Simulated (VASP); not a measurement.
A run of VASP 6.6.1:

Contents of INCAR:

```
ALGO = Fast
DIPOL = 0.5 0.5 0.500
EDIFF = 1E-7
ENCUT = 520
GGA = PE
IDIPOL = 3
ISIF = 2
ISMEAR = 0
IVDW = 12
LASPH = T
LCHARG = F
LDIPOL = T
LREAL = F
LWAVE = F
NBANDS = 18
NELM = 100
PREC = Accurate
SIGMA = 0.1
```

KPOINTS

```
k-points
0
Gamma
  12 12 1
```

File POSCAR:

```
HfTe2
1.0
    3.9048264397      0.0000000000      0.0000000000
   -1.9524132199      3.3816788942      0.0000000000
    0.0000000000      0.0000000000     32.0000000000
Hf Te
1 2
Direct
    0.0000000000      0.0000000000      0.5000000000
    0.3333333333      0.6666666667      0.5560935998
    0.6666666667      0.3333333333      0.4439064002
```

Potentials or basis: VASP PAW PBE potentials, release 64 (Hf_pv, Te).

Launch:

```bash
$ cat potpaw_PBE.64/Hf_pv/POTCAR potpaw_PBE.64/Te/POTCAR > POTCAR
$ mpirun -np 1 vasp_std > vasp.out
```

Hardware: 1 thread of Intel(R) Xeon(R) Platinum 8375C CPU @ 2.90GHz (Ice Lake), on a shared host.

Question: Estimate the wall time of this run.

Answer: Wall time 15 min on 1 thread of Intel(R) Xeon(R) Platinum 8375C CPU @ 2.90GHz (Ice Lake), with other jobs on the host, peak memory 0.59 GiB. Counts: scf iterations 37, k points 19.
